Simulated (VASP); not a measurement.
Computed with PBE GGA with D3 dispersion (Becke-Johnson damping), VASP's PBE PAW potentials (set 64) (plane waves; VASP).

Input for VASP

INCAR:
```
ALGO  =  Normal
EDIFF  =  1E-7
ENCUT  =  520
GGA  =  PE
ICHARG  =  11
ISMEAR  =  0
IVDW  =  12
LASPH  =  .True.
LCHARG  =  .False.
LMAXMIX  =  6
LORBIT  =  11
LREAL  =  .False.
LWAVE  =  .False.
NELM  =  100
PREC  =  Accurate
SIGMA  =  0.05
SYSTEM  =  HfB2
```

KPOINTS:
```
k-points along high-symmetry lines
10
Line-mode
Reciprocal
  0.000000   0.000000   0.000000 ! GAMMA
 -0.000000   0.500000   0.000000 ! M

 -0.000000   0.500000   0.000000 ! M
 -0.333333   0.666667   0.000000 ! K

 -0.333333   0.666667   0.000000 ! K
  0.000000   0.000000   0.000000 ! GAMMA

  0.000000   0.000000   0.000000 ! GAMMA
  0.000000   0.000000   0.500000 ! A

  0.000000   0.000000   0.500000 ! A
 -0.000000   0.500000   0.500000 ! L

 -0.000000   0.500000   0.500000 ! L
 -0.333333   0.666667   0.500000 ! H

 -0.333333   0.666667   0.500000 ! H
  0.000000   0.000000   0.500000 ! A

 -0.000000   0.500000   0.500000 ! L
 -0.000000   0.500000   0.000000 ! M

 -0.333333   0.666667   0.500000 ! H
 -0.333333   0.666667   0.000000 ! K
```

POSCAR:
```
HfB2
3.1191620
  0.4999999366  -0.8660253668   0.0000000000
  0.4999999366   0.8660253668   0.0000000000
  0.0000000000   0.0000000000   1.1087588309
Hf B
1 2
Cart
  0.0000000000   0.0000000000   0.0000000000
  0.4999999366   0.2886756996   0.5543794154
  0.4999999366  -0.2886756996   0.5543794154
```

POTCAR, in this order: Hf_pv B (PBE.64 set). Program: vasp_std. Read from the step before: CHGCAR.

The resulting files:

### OSZICAR
```
       N       E                     dE             d eps       ncg     rms          rms(c)
DAV:   1     0.293184476270E+02    0.29318E+02   -0.84158E+03  2160   0.126E+03
DAV:   2    -0.237096615742E+02   -0.53028E+02   -0.49425E+02  2712   0.238E+02
DAV:   3    -0.253760783494E+02   -0.16664E+01   -0.16183E+01  2808   0.314E+01
DAV:   4    -0.253944166785E+02   -0.18338E-01   -0.18228E-01  2632   0.336E+00
DAV:   5    -0.253946845916E+02   -0.26791E-03   -0.26778E-03  2760   0.324E-01
DAV:   6    -0.253946901804E+02   -0.55887E-05   -0.55893E-05  2648   0.409E-02
DAV:   7    -0.253946903577E+02   -0.17733E-06   -0.17621E-06  2704   0.554E-03
DAV:   8    -0.253946903628E+02   -0.50698E-08   -0.61887E-08  2036   0.838E-04
   1 F= -.26501766E+02 E0= -.26500614E+02  d E =-.230374E-02
```

### OUTCAR
```
 val. band max:        8.1536353823   @ k =  -0.0000   0.0000   0.5000

 cond. band min:       8.2081090482   @ k =   0.0000   0.0000   0.4444



 k-point     1 :       0.0000    0.0000    0.0000
  band No.  band energies     occupation
      1     -22.7449      2.00000
      2     -22.2200      2.00000
      3     -22.2200      2.00000
      4      -6.0422      2.00000
      5       4.7717      2.00000
      6       4.8890      2.00000
      7       4.8891      2.00000
      8       5.0452      2.00000
      9      11.9536      0.00000
     10      11.9536      0.00000
     11      12.5903      0.00000
     12      12.5919      0.00000

 k-point     2 :       0.0000    0.0556    0.0000
  band No.  band energies     occupation
      1     -22.7406      2.00000
      2     -22.2465      2.00000
      3     -22.2259      2.00000
      4      -5.9737      2.00000
      5       4.6912      2.00000
      6       4.8427      2.00000
      7       4.8867      2.00000
      8       4.9826      2.00000
      9      11.8803      0.00000
     10      11.9041      0.00000
     11      12.0469      0.00000
     12      12.1086      0.00000

 k-point     3 :       0.0000    0.1111    0.0000
  band No.  band energies     occupation
      1     -22.7282      2.00000
      2     -22.3219      2.00000
      3     -22.2425      2.00000
      4      -5.7718      2.00000
      5       4.1672      2.00000
      6       4.8133      2.00000
      7       4.8732      2.00000
      8       5.0361      2.00000
      9      11.0300      0.00000
     10      11.7243      0.00000
     11      11.7657      0.00000
     12      12.2451      0.00000

 k-point     4 :       0.0000    0.1667    0.0000
  band No.  band energies     occupation
      1     -22.7092      2.00000
      2     -22.4354      2.00000
      3     -22.2680      2.00000
      4      -5.4466      2.00000
      5       3.4452      2.00000
      6       4.5801      2.00000
      7       4.8343      2.00000
...
```

The density is held fixed in this step, so its total energy and stress have no physical meaning. Unless said otherwise, spin-orbit coupling is left out, though it shifts the bands of the heavy elements here.

The compound is HfB2 in the AlB2 type structure. It is a metal: the small distance between the two band edges printed in OUTCAR comes from the few k-points along the lines and is no band gap. It was relaxed first.
